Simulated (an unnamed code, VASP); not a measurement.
## Zr (zigzag Zr chain): VASP beside the unnamed code

Wanted: the spread between two codes on one cell, functional and k mesh. Of the first pair: The structure shown is the start of the unnamed-code relaxation below; VASP solves that cell, so the two are compared at the walk's first step.

Main program and level: unnamed code; plane waves, with VASP 6.6.1 beside it; PBE and PBEsol.

## Step 1: The starting structure

The cell holds 2 atoms: 2 Zr. Its edges and angles: a = 9.000 Å, b = 7.500 Å, c = 5.872 Å, α = 90.0°, β = 90.0°, γ = 90.0°. Vacuum lies along a and b. The structure's axis is c.

Coordinates:

```cif
data_structure
_symmetry_space_group_name_H-M 'P 1'
_symmetry_Int_Tables_number 1
_cell_length_a 9.0000
_cell_length_b 7.5000
_cell_length_c 5.8716
_cell_angle_alpha 90.000
_cell_angle_beta 90.000
_cell_angle_gamma 90.000
_cell_volume 396.33
loop_
_atom_site_label
_atom_site_type_symbol
_atom_site_fract_x
_atom_site_fract_y
_atom_site_fract_z
_atom_site_occupancy
Zr1 Zr 0.41328 0.50000 0.00000 1
Zr2 Zr 0.58672 0.50000 0.50000 1
```

## Step 2: unnamed code: relaxation, PBE

The unnamed code runs on its default PAW (the set named soft_2) files.

The two programs are compared at the cell with which this relaxation starts, whose forces are those of its first step.

input.yaml reads:

```yaml
crystal:
  lattice:
    - [9.0, 0.0, 0.0]
    - [0.0, 7.5, 0.0]
    - [0.0, 0.0, 5.8716014925]
  atoms:
    - { symbol: Zr, position: [0.41327817, 0.5, 0.0] }
    - { symbol: Zr, position: [0.58672183, 0.5, 0.5] }
kpoints:
  mp_grid: { grid: [1, 1, 14] }
scf:
  occupations: { method: fermi_dirac, width: 0.05 }
hamiltonian:
  xc: pbe
relax:
  cell: { fix: [a, b, alpha, beta, gamma] }
  max_steps: 60
```

The run is started by

```console
> dft run input.yaml --threads 4 --pin off --max-ram 8192MiB --backend cpu --events-out ev --progress --plain --runs-dir out
```

Numbers of over 12 decimals in the logs are rounded to 6 here.

The log of the run:

```text
Engine: dft, aarch64-unknown-linux-gnu
Pseudopotentials: kind: paw
Pseudopotential: Zr, paw, valence charge 12, recommended cutoff 420 eV (normal), Zr.paw
Functional definition: PBE
  parameter kappa = 0.804
  parameter beta = 0.066725
  exchange = pbe_x(kappa = kappa, mu = beta*pi^2/3)
  correlation = pbe_c(beta = beta)
Crystal: 2 atoms, lattice volume = 396.333 Å³
Basis set: ecut = 420 eV, 7713 PW (Γ), exchange–correlation on 128×108×80 points (8 copies of the dense FFT grid, shifted against one another)
Bands: 16, of which v1, the nominal top of the filled ones, is band 12 counted from 1 (11 counted from 0)
Symmetry: 8 space group operations
Space group: Pmma (ITA 51), of the structure as read, at distance tolerance 7.3e-5 Å
k-points: 8 of 14
Non-local potential: Zr, projectors of the file, l = 0: 3, l = 1: 2, l = 2: 2, l = 3: 2
PAW form: soft (Blöchl's): semilocal exchange-correlation on the pseudo side does not see the compensation charge
PAW one-centre angular grid: Zr, 590 points (default); XC on 64 Gauss nodes
Initial density: superposition of atomic densities (neutral atoms: chi_scale 0, normalization atom), corrected by the library's trained network
Initial wavefunctions: pseudopotential atomic-orbital guess
Functional: x = pbe(κ = 0.804, μ = 0.219515), c = pbe(β = 0.066725)
SCF iter   1: F=—  HF=-8358.168615 eV  |F-HF|=—  |Δ(HF+E_count)|=         —  Δρ=2.34e-3  dr2=3.71e-2  ethr=1.77e-3  ⟨swp⟩=5.6  Hψ=602  notcnv=0
preconditioner: auto → LDOS  [metal: Δε(μ)=0.042 eV  Ē_g=0.918 eV  σ=0.050 eV  W_gap=0.20  n_scr=34 (ndim 8)  ℏωp=5.3 eV  f_vac=0.554  D(μ)=15.62/eV (n_scr^D=120)  β→1.0]
SCF iter   2: F=—  HF=-8358.169059 eV  |F-HF|=—  |Δ(HF+E_count)|=   4.44e-4  Δρ=1.61e-3  dr2=8.82e-3  ethr=1.55e-4  ⟨swp⟩=2.9  Hψ=314  notcnv=0
SCF iter   3: F=—  HF=-8358.169426 eV  |F-HF|=—  |Δ(HF+E_count)|=   3.68e-4  Δρ=6.33e-4  dr2=3.36e-3  ethr=3.68e-5  ⟨swp⟩=2.8  Hψ=268  notcnv=0
SCF iter   4: F=—  HF=-8358.169620 eV  |F-HF|=—  |Δ(HF+E_count)|=   1.93e-4  Δρ=3.04e-4  dr2=9.00e-4  ethr=1.40e-5  ⟨swp⟩=2.0  Hψ=161  notcnv=0
SCF iter   5: F=—  HF=-8358.169651 eV  |F-HF|=—  |Δ(HF+E_count)|=   3.11e-5  Δρ=1.45e-4  dr2=1.32e-4  ethr=3.75e-6  ⟨swp⟩=2.2  Hψ=170  notcnv=0
SCF iter   6: F=—  HF=-8358.169651 eV  |F-HF|=—  |Δ(HF+E_count)|=   2.54e-8  Δρ=3.33e-5  dr2=1.04e-5  ethr=5.49e-7  ⟨swp⟩=2.2  Hψ=174  notcnv=0
SCF iter   7: F=—  HF=-8358.169602 eV  |F-HF|=—  |Δ(HF+E_count)|=   4.93e-5  Δρ=1.70e-5  dr2=2.15e-6  ethr=4.33e-8  ⟨swp⟩=2.0  Hψ=167  notcnv=0
SCF iter   8: F=—  HF=-8358.169603 eV  |F-HF|=—  |Δ(HF+E_count)|=   1.14e-6  Δρ=5.92e-6  dr2=3.03e-7  ethr=8.95e-9  ⟨swp⟩=2.6  Hψ=245  notcnv=0
SCF iter   9: F=-8358.169603 eV  HF=-8358.169603 eV  |F-HF|=2.03e-8  |Δ(HF+E_count)|=   1.78e-7  Δρ=2.73e-6  dr2=5.25e-8  ethr=4.17e-10  ⟨swp⟩=5.0  Hψ=488  notcnv=0
SCF 1 converged in 9 iterations: F = -8358.169603 eV  dr2 = 5.25e-8
  greatest PAW one-centre occupation: 0.996 electrons in one spin orbital (limit 2), on the Zr atom at site 1 (counted from 0), in its partial waves of l = 0
relax step   1: F+E_penalty+E_count = -8358.16960287 eV  Δ(F+E_penalty+E_count) = +0.000e0 eV  max|allowed force component| = 1.646e0 eV/Å  Δτ_max = 0.0000 Å  P = -1.835 GPa  Ω = 396.333 Å³  fix = [a, b, alpha, beta, gamma]  reactions: a -1.199, b -0.275 GPa  (9 SCF iters, dr2 threshold 1.00e-7 eV, accepted)
[...]
relax step   9: F+E_penalty+E_count = -8360.96422570 eV  Δ(F+E_penalty+E_count) = -2.643e-2 eV  max|allowed force component| = 3.868e-1 eV/Å  Δτ_max = 0.0131 Å  P = +0.054 GPa  Ω = 277.971 Å³  energy of the carried Pulay correction = +1.393e-3 eV  fix = [a, b, alpha, beta, gamma]  reactions: a +0.091, b -0.407 GPa  (7 SCF iters, dr2 threshold 2.00e-7 eV, accepted)
[...]
relax step  10: F+E_penalty+E_count = -8360.97119153 eV  Δ(F+E_penalty+E_count) = -6.966e-3 eV  max|allowed force component| = 9.664e-2 eV/Å  Δτ_max = 0.0146 Å  P = -0.238 GPa  Ω = 280.298 Å³  energy of the carried Pulay correction = +1.361e-3 eV  fix = [a, b, alpha, beta, gamma]  reactions: a -0.239, b -0.395 GPa  (6 SCF iters, dr2 threshold 2.00e-7 eV, accepted)
[...]
relax step  11: F+E_penalty+E_count = -8360.97165205 eV  Δ(F+E_penalty+E_count) = -4.605e-4 eV  max|allowed force component| = 1.295e-2 eV/Å  Δτ_max = 0.0042 Å  P = -0.189 GPa  Ω = 280.331 Å³  energy of the carried Pulay correction = +1.360e-3 eV  fix = [a, b, alpha, beta, gamma]  reactions: a -0.179, b -0.397 GPa  (5 SCF iters, dr2 threshold 2.00e-7 eV, accepted)
[...]
relax step  12: F+E_penalty+E_count = -8360.97169303 eV  Δ(F+E_penalty+E_count) = -4.098e-5 eV  max|allowed force component| = 6.278e-3 eV/Å  Δτ_max = 0.0021 Å  P = -0.182 GPa  Ω = 280.707 Å³  energy of the carried Pulay correction = +1.355e-3 eV  fix = [a, b, alpha, beta, gamma]  reactions: a -0.165, b -0.398 GPa  (6 SCF iters, dr2 threshold 1.05e-8 eV, accepted)
[...]
relax step  13: F+E_penalty+E_count = -8360.97099723 eV  Δ(F+E_penalty+E_count) = +6.958e-4 eV  max|allowed force component| = 7.609e-3 eV/Å  Δτ_max = 0.0000 Å  P = -0.182 GPa  Ω = 280.707 Å³  fix = [a, b, alpha, beta, gamma]  reactions: a -0.164, b -0.398 GPa  stress off target by 1.65e-2 GPa on what of the cell is left free  SCF on the basis re-selected at this cell (its energy is not comparable with the rows above)  (6 SCF iters)
basis re-selected at this cell: Δ(F+E_penalty+E_count) = +6.958e-4 eV, ΔP = +0.001 GPa vs the last step (what re-selecting the basis moved, of the pressure what is left beyond the Pulay correction that the steps carried, after the strain that the cell walked since its last selection, with what the two solves' SCF thresholds leave and, on support functions, any second-order correction that the steps lacked; it is no measure of the basis error at this ecutwfc). The dense FFT grid was sized anew with the basis: this SCF ran on 64×54×30 points, the steps before it on 64×54×40, so part of this shift can come from that change (see relax.cell in the input reference). [rest of the remark cut]
SCF converged after 6 iterations
Free energy (F): -8360.970997 eV
Harris-Foulkes:  -8360.970997 eV  (|F-HF|=3.64e-12)
Internal energy: -8360.938134 eV  (E = F + TS)
E sigma→0 (E₀):  -8360.954566 eV
Entropy (-TS):   -0.032863 eV (-16.432 meV/atom)
Fermi energy:    -0.420394 eV
--- Per-component energies (eV) ---
  E_band       = -531.010467
  E_kinetic    = 670.267327
  E_local      = -4432.471585  (includes V_loc(G=0)·N_el)
  E_nonlocal   = 168.945781
  E_hartree    = 1801.480154
  E_xc         = -319.222626
  E_vxc        = -376.498433  (∫ρ·V_xc dr)
  E_paw        = -5911.002317  (= ΣΔE_a)
  E_vpaw       = -164.214006  (= ΣTr[D̂ρ^β])
  E_aug_tail   = 0.000053  (compensation charges beyond the density's cutoff)
  E_ewald      = -338.934921
  E_smearing   = -0.032863  (= −TS)
  E_closure    = 0.000000  (closes the sum)
  Σ components = -8360.970997   (vs F -8360.970997, Δ=0.00e0)
--- Forces (eV/Å), atoms counted from 1 ---
  atom   1  Zr    -0.00760866     0.00000000     0.00000000
  atom   2  Zr     0.00760866     0.00000000     0.00000000
  max |Σ_I F_I| component: 8.67e-19 eV/Å
--- Stress (GPa, compression-positive) ---
       -0.163826       0.000000       0.000000
        0.000000      -0.398171       0.000000
        0.000000       0.000000       0.016479
  P = ⅓ Tr σ = -0.1818 GPa (-1.818 kbar)
--- Relaxed structure (12 steps of the walk, 12 accepted, 1 SCFs on fresh bases) ---
  F+E_penalty+E_count = -8360.97099723 eV   max|allowed force component| = 7.609e-3 eV/Å   (the final SCF, on the basis selected at the relaxed cell)
  cell:  # Å, volume = 280.7074 Å³
    - [9.0, 0.0, 0.0]
    - [0.0, 7.5, 0.0]
    - [0.0, 0.0, 4.158628]
  atoms:
    - { symbol: Zr, position: [0.433666, 0.5, 0.0] }
    - { symbol: Zr, position: [0.566334, 0.5, 0.5] }
```

Wall time 13 s (4 threads of Arm Neoverse V1, shared host).

The column dr2 measures how far the density is from self-consistency, as an energy; F and HF (Harris–Foulkes) agree once it is small.

## Step 3: VASP: single point, PBE, start cell

The same cell, functional, mesh and smearing now go to VASP, with its own data sets.

Lines of VASP's logs that name or quote its potential files are left out.

INCAR reads:

```
SYSTEM = Zr
PREC = Accurate
ENCUT = 400
EDIFF = 1E-06
NELM = 120
ISMEAR = -1
SIGMA = 0.05
LREAL = .FALSE.
ALGO = Normal
GGA = PE
NBANDS = 18
LASPH = .TRUE.
LORBIT = 11
LWAVE = .FALSE.
LCHARG = .FALSE.
ISIF = 2
GGA_COMPAT = .FALSE.
KPAR = 2
```

POSCAR reads:

```
Zr
1.0
    9.0000000000      0.0000000000      0.0000000000
    0.0000000000      7.5000000000      0.0000000000
    0.0000000000      0.0000000000      5.8716010000
Zr
2
Direct
    0.4132782222      0.5000000000      0.0000000000
    0.5867217778      0.5000000000      0.5000000852
```

KPOINTS reads:

```
Automatic mesh
0
Gamma
1 1 14
0 0 0
```

Potentials, in the order of the species: Zr_sv (PBE family, release 64).

The run is started by

```console
> mpirun -np 2 vasp_std
```

The log of the run:

```text
[banner, memory and clock lines left out]
running    2 mpi-ranks, on    1 nodes
 distrk:  each k-point on    1 cores,    2 groups
 distr:  one band on    1 cores,    1 groups

 POSCAR found type information on POSCAR Zr
 POSCAR found :  1 types and       2 ions
 LDA part: xc-table for (Slater+PW92), standard interpolation
 POSCAR, INCAR and KPOINTS ok, starting setup
 FFT: planning ... GRIDC
 FFT: planning ... GRID_SOFT
 FFT: planning ... GRID
 WAVECAR not read
 entering main loop
       N       E                     dE             d eps       ncg     rms          rms(c)
DAV:   1     0.127522969428E+03    0.12752E+03   -0.10060E+04   416   0.783E+02
DAV:   2     0.817337238504E+01   -0.11935E+03   -0.11826E+03   402   0.210E+02
DAV:   3    -0.823282794633E+01   -0.16406E+02   -0.16182E+02   564   0.472E+01
DAV:   4    -0.870791388753E+01   -0.47509E+00   -0.46038E+00   390   0.874E+00
DAV:   5    -0.873338252394E+01   -0.25469E-01   -0.24906E-01   480   0.150E+00    0.544E+00
DAV:   6    -0.772737785936E+01    0.10060E+01   -0.18046E+00   436   0.765E+00    0.227E+00
DAV:   7    -0.754490161239E+01    0.18248E+00   -0.83532E-01   448   0.430E+00    0.107E+00
DAV:   8    -0.754649208248E+01   -0.15905E-02   -0.49969E-02   456   0.143E+00    0.576E-01
DAV:   9    -0.754662206942E+01   -0.12999E-03   -0.23084E-02   448   0.865E-01    0.155E-01
DAV:  10    -0.754766679891E+01   -0.10447E-02   -0.12565E-03   456   0.190E-01    0.854E-02
DAV:  11    -0.754935420599E+01   -0.16874E-02   -0.15868E-03   408   0.152E-01    0.483E-02
DAV:  12    -0.754992969567E+01   -0.57549E-03   -0.65031E-04   448   0.981E-02    0.300E-02
DAV:  13    -0.755021916146E+01   -0.28947E-03   -0.14741E-04   416   0.625E-02    0.133E-02
DAV:  14    -0.755030818641E+01   -0.89025E-04   -0.50800E-05   384   0.326E-02    0.844E-03
DAV:  15    -0.755034481957E+01   -0.36633E-04   -0.39193E-05   272   0.306E-02    0.322E-03
DAV:  16    -0.755034844344E+01   -0.36239E-05   -0.49922E-06   344   0.988E-03    0.168E-03
DAV:  17    -0.755034996160E+01   -0.15182E-05   -0.21875E-06   280   0.795E-03    0.109E-03
DAV:  18    -0.755035010433E+01   -0.14273E-06   -0.60985E-07   240   0.352E-03
   1 F= -.75503501E+01 E0= -.74862168E+01  d E =-.128267E+00
```

From OUTCAR (step 3):

```text
ion  position               nearest neighbor table
   1  0.413  0.500  0.000-   2 3.32   2 3.32
   2  0.587  0.500  0.500-   1 3.32   1 3.32

  LATTYP: Found a simple orthorhombic cell.
 ALAT       =     5.8716010000
 B/A-ratio  =     1.2773347508
 C/A-ratio  =     1.5328017009

 Subroutine GETGRP returns: Found  8 space group operations
 (whereof  4 operations were pure point group operations)

The static configuration has the point symmetry C_2v.
 The point group associated with its full space group is D_2h.

 Found      8 irreducible k-points:

   k-points           NKPTS =      8   k-points in BZ     NKDIM =      8   number of bands    NBANDS=     18

   dimension x,y,z NGX =    60 NGY =   50 NGZ =   40
   dimension x,y,z NGXF=   120 NGYF=  100 NGZF=   80

   ENCUT  =  400.0 eV  29.40 Ry    5.42 a.u.  14.68 12.23  9.58*2*pi/ulx,y,z

   NELECT =      24.0000    total number of electrons

 k-points in reciprocal lattice and weights: Automatic mesh
   0.00000000  0.00000000  0.00000000       0.071
   0.00000000  0.00000000  0.07142857       0.143
   0.00000000  0.00000000  0.14285714       0.143
   0.00000000  0.00000000  0.21428571       0.143
   0.00000000  0.00000000  0.28571429       0.143
   0.00000000  0.00000000  0.35714286       0.143
   0.00000000  0.00000000  0.42857143       0.143
   0.00000000  0.00000000  0.50000000       0.071

 average (electrostatic) potential at core
       1 -86.5994       2 -86.5994

 E-fermi :  -1.6406

 k-point     1 :       0.0000    0.0000    0.0000
  band No.  band energies     occupation
    ...
      8     -29.1562      2.00000
      9      -3.7692      2.00000
     10      -1.7710      1.86272
     11      -1.7059      1.57382
     12      -1.6184      0.78107
     13      -1.4611      0.05371
     14      -1.2812      0.00151
     15      -1.2274      0.00051
     16      -1.0760      0.00002
     17      -0.8976      0.00000
    ...

 k-point     2 :       0.0000    0.0000    0.0714
  band No.  band energies     occupation
    ...
      8     -29.1589      2.00000
      9      -3.7429      2.00000
     10      -1.7794      1.88268
     11      -1.7628      1.84022
     12      -1.6108      0.71027
     13      -1.4330      0.03097
     14      -1.2982      0.00212
     15      -1.2044      0.00033
     16      -1.0621      0.00002
     17      -1.0022      0.00001
    ...

 k-point     3 :       0.0000    0.0000    0.1429
  band No.  band energies     occupation
    ...
      8     -29.1666      2.00000
      9      -3.6646      2.00000
     10      -1.8677      1.97893
     11      -1.7983      1.91808
     12      -1.5906      0.53812
     13      -1.4234      0.02563
     14      -1.3465      0.00557
     15      -1.1581      0.00013
     16      -1.1425      0.00009
     17      -1.0307      0.00001
    ...

  Total       -3.0355874     -0.7586700    -10.0394067      0.0000000      0.0000000      0.0000000
  in kB      -12.2713689     -3.0669252    -40.5843245      0.0000000      0.0000000      0.0000000
  external PRESSURE =     -18.6408729 kB  Pullay stress =       0.0000000 kB

  energy-cutoff  :      400.00
  volume of cell :      396.33
      direct lattice vectors                 reciprocal lattice vectors
     9.000000000  0.000000000  0.000000000     0.111111111  0.000000000  0.000000000
     0.000000000  7.500000000  0.000000000     0.000000000  0.133333333  0.000000000
     0.000000000  0.000000000  5.871601000     0.000000000  0.000000000  0.170311300

 POSITION                                       TOTAL-FORCE (eV/Angst)
 -----------------------------------------------------------------------------------
      3.71950      3.75000      0.00000         1.641331      0.000000      0.000000
      5.28050      3.75000      2.93580        -1.641331      0.000000      0.000000
 -----------------------------------------------------------------------------------
    total drift:                                0.000613     -0.000000     -0.000950

  FREE ENERGIE OF THE ION-ELECTRON SYSTEM (eV)
  ---------------------------------------------------
  free  energy   TOTEN  =        -7.5503501043 eV

  energy  without entropy=       -7.4220835923  energy(sigma->0) =       -7.48621685

 total charge
# of ion       s       p       d       tot
------------------------------------------
    1        2.228   5.875   1.571   9.674
    2        2.228   5.875   1.571   9.674
--------------------------------------------------
tot          4.457  11.749   3.142  19.348

[... 3 further parts left out ...]
```

## Step 4: Side by side

Known differences besides the potentials themselves: the cutoff is 420 eV in the unnamed code and 400 eV in VASP. Total energies have different zeros and are not compared.

Forces (eV/Å; atoms numbered as in POSCAR):

```
atom       unnamed x, y, z          VASP x, y, z
 Zr1   1.646, 0.000, 0.000   1.641, 0.000, 0.000
 Zr2  -1.646, 0.000, 0.000  -1.641, 0.000, 0.000
```

The forces differ by 2.8 meV/Å r.m.s., which is 0.3 % of the r.m.s. force of 0.948 eV/Å (both taken over all components).

## Step 5: unnamed code: relaxation, PBEsol

The two programs are compared at the cell with which this relaxation starts, whose forces are those of its first step.

The structure compared here is the start of the unnamed-code relaxation; VASP solves that cell, so the two are compared at the walk's first step.

input.yaml, the sections that differ from step 2:

```yaml
crystal:
  lattice:
    - [9.0, 0.0, 0.0]
    - [0.0, 7.5, 0.0]
    - [0.0, 0.0, 5.8716014925]
  atoms:
    - { symbol: Zr, position: [0.41327817, 0.5, 0.0], spin: 1.0 }
    - { symbol: Zr, position: [0.58672183, 0.5, 0.5], spin: 1.0 }
magnetization:
  spin_polarized: true
hamiltonian:
  xc: pbesol
# kpoints, scf, relax: as in step 2
```

The run is started by

```console
> dft run input.yaml --threads 4 --pin off --max-ram 8192MiB --backend cpu --events-out ev --progress --plain --runs-dir out
```

The log of the run:

```text
[...]
Crystal: 2 atoms, lattice volume = 396.333 Å³
Basis set: ecut = 420 eV, 7713 PW (Γ), exchange–correlation on 128×108×80 points (8 copies of the dense FFT grid, shifted against one another)
Bands: 17, of which v1, the nominal top of the filled ones, is band 12 counted from 1 (11 counted from 0)
Symmetry: 8 space group operations
[...]
0.000000      -0.000000      -0.011809
  P = ⅓ Tr σ = -0.2069 GPa (-2.069 kbar)
--- Relaxed structure (12 steps of the walk, 11 accepted, 1 SCFs on fresh bases) ---
[...]
cell:  # Å, volume = 257.8265 Å³
    - [9.0, 0.0, 0.0]
    - [0.0, 7.5, 0.0]
    - [0.0, 0.0, 3.819652]
  atoms:
    - { symbol: Zr, position: [0.429089, 0.5, 0.0] }
    - { symbol: Zr, position: [0.570911, 0.5, 0.500000] }
[key lines of the parts left out:]
SCF converged after 7 iterations
Magnetization: -0.0000 μB (12.0000 up, 12.0000 down)
Free energy (F): -8250.224753 eV
Fermi energy:    -0.194093 eV
```

The job ended after 40 s (4 threads of Arm Neoverse V1, shared host).

[end of part 1 of 2]

[Lines on the potential files, build, host, timing and source positions are cut from VASP's logs without a mark.]

[Logs are printed without paths, hosts, clocks, repeated set-up lines and the standing remarks that a program may print on its own settings, such as how far it seeks lower states.]

[Hosts, paths, dates, database ids (printed as entryN), source tags and the programs' standing remarks are cut or masked in the printed files.]

[VASP runs that did not converge can be left out without a line of their own.]
